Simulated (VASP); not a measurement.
All values below come from PBE GGA, VASP's PBE PAW potentials (set 64) (plane waves; VASP).

The input files of a VASP run:

POSCAR:
```
Ga8As6Sb2
1
    0.0000000000     5.8639156819     5.8639156819
    5.8639156819     0.0000000000     5.8639156819
    5.8639156819     5.8639156819    -0.0000000000
Ga As Sb
8 6 2
Direct
  0.0121562257   0.9959479248   0.9959479248
  0.9959479248   0.0121562257   0.4959479248
  0.9959479248   0.4959479248   0.0121562257
  0.9959479248   0.4959479248   0.4959479248
  0.4959479248   0.9959479248   0.9959479248
  0.4959479248   0.9959479248   0.5121562257
  0.4959479248   0.5121562257   0.9959479248
  0.5121562257   0.4959479248   0.4959479248
  0.1250000000   0.1250000000   0.1250000000
  0.1250000000   0.1250000000   0.6250000000
  0.1250000000   0.6250000000   0.1250000000
  0.6250000000   0.1250000000   0.6250000000
  0.6250000000   0.6250000000   0.1250000000
  0.6250000000   0.6250000000   0.6250000000
  0.1250000000   0.6250000000   0.6250000000
  0.6250000000   0.1250000000   0.1250000000
```

**KPOINTS**
```
kpoints
0
Gamma
4 4 4
```

INCAR:
```
ISIF = 3
PREC = Accurate
SYSTEM = Ga8As6Sb2
GGA = PE
ALGO = Normal
EDIFFG = -0.02   # ionic stop
LCHARG = .False.
LMAXMIX = 4   # l cut-off of mixed one-centre charges
ENCUT = 400   # plane-wave cut-off (eV)
NELM = 100   # most electronic steps
SIGMA = 0.1   # width (eV)
NSW = 60   # most ionic steps
EDIFF = 1E-6   # SCF stop (eV)
LASPH = .True.
LWAVE = .False.
ISMEAR = 1
LREAL = Auto
IBRION = 2
```

POTCAR, in this order: Ga_d As Sb (PBE.64 set). Program: vasp_std.

The resulting files:

File OSZICAR:
```
       N       E                     dE             d eps       ncg     rms          rms(c)
DAV:   1     0.134049611130E+04    0.13405E+04   -0.52778E+04  1446   0.195E+03
DAV:   2     0.191646522319E+03   -0.11488E+04   -0.11107E+04  1488   0.560E+02
DAV:   3    -0.425689949952E+02   -0.23422E+03   -0.21930E+03  1656   0.180E+02
DAV:   4    -0.639612000633E+02   -0.21392E+02   -0.20953E+02  1658   0.530E+01
DAV:   5    -0.649280042685E+02   -0.96680E+00   -0.96144E+00  1864   0.119E+01    0.815E+00
DAV:   6    -0.640537439720E+02    0.87426E+00   -0.19005E+00  1906   0.966E+00    0.486E+00
DAV:   7    -0.639555644131E+02    0.98180E-01   -0.93447E-01  1664   0.277E+00    0.143E+00
DAV:   8    -0.639597430194E+02   -0.41786E-02   -0.15323E-01  1586   0.274E+00    0.318E-01
DAV:   9    -0.639629845473E+02   -0.32415E-02   -0.25816E-02  1624   0.120E+00    0.138E-01
DAV:  10    -0.639635481013E+02   -0.56355E-03   -0.36571E-03  1838   0.284E-01    0.729E-02
DAV:  11    -0.639641449594E+02   -0.59686E-03   -0.96861E-04  1688   0.929E-02    0.262E-02
DAV:  12    -0.639642316142E+02   -0.86655E-04   -0.17541E-04  1668   0.437E-02    0.157E-02
DAV:  13    -0.639642366278E+02   -0.50136E-05   -0.24496E-05  1552   0.199E-02    0.101E-02
DAV:  14    -0.639642389791E+02   -0.23514E-05   -0.11158E-05  1302   0.130E-02    0.264E-03
DAV:  15    -0.639642396994E+02   -0.72028E-06   -0.34640E-06  1240   0.521E-03
   1 F= -.63964240E+02 E0= -.63963947E+02  d E =-.639642E+02
```

**OUTCAR**
```
------------------------ aborting loop because EDIFF is reached ----------------------------------------
  FORCE on cell =-STRESS in cart. coord.  units (eV):
  Direction    XX          YY          ZZ          XY          YZ          ZX
  --------------------------------------------------------------------------------------
  Total        0.3039241      0.3039241      0.3039241     -0.0000000     -0.0000000      0.0000000
  in kB        1.2074872      1.2074872      1.2074872     -0.0000000     -0.0000000      0.0000000
  external PRESSURE =       1.2074872 kB  Pullay stress =       0.0000000 kB
  volume of cell :      403.27
      direct lattice vectors                 reciprocal lattice vectors
     0.000000000  5.863915682  5.863915682    -0.085267256  0.085267256  0.085267256
     5.863915682  0.000000000  5.863915682     0.085267256 -0.085267256  0.085267256
     5.863915682  5.863915682  0.000000000     0.085267256  0.085267256 -0.085267256
 POSITION                                       TOTAL-FORCE (eV/Angst)
 -----------------------------------------------------------------------------------
     11.68031      5.91144      5.91144        -0.005504      0.005504      0.005504
      2.97948      8.74835      5.91144         0.005504     -0.005504      0.005504
      2.97948      5.91144      8.74835         0.005504      0.005504     -0.005504
      5.81639      8.74835      8.74835        -0.005504     -0.005504     -0.005504
     11.68031      8.74835      8.74835        -0.005504     -0.005504     -0.005504
      8.84340      5.91144      8.74835         0.005504      0.005504     -0.005504
      8.84340      8.74835      5.91144         0.005504     -0.005504      0.005504
      5.81639      5.91144      5.91144        -0.005504      0.005504      0.005504
      1.46598      1.46598      1.46598         0.000000      0.000000      0.000000
      4.39794      4.39794      1.46598         0.000000      0.000000      0.000000
      4.39794      1.46598      4.39794         0.000000      0.000000      0.000000
      4.39794      7.32989      4.39794         0.000000      0.000000      0.000000
      4.39794      4.39794      7.32989         0.000000      0.000000      0.000000
      7.32989      7.32989      7.32989         0.000000      0.000000      0.000000
      7.32989      4.39794      4.39794         0.000000      0.000000      0.000000
      1.46598      4.39794      4.39794         0.000000      0.000000      0.000000
 -----------------------------------------------------------------------------------
    total drift:                                0.000023      0.000023      0.000022
  FREE ENERGIE OF THE ION-ELECTRON SYSTEM (eV)
  ---------------------------------------------------
  free  energy   TOTEN  =       -63.9642396994 eV

  energy  without entropy=      -63.9633610147  energy(sigma->0) =      -63.96394680

 reached required accuracy - stopping structural energy minimisation
```
(Selected blocks of OUTCAR.)
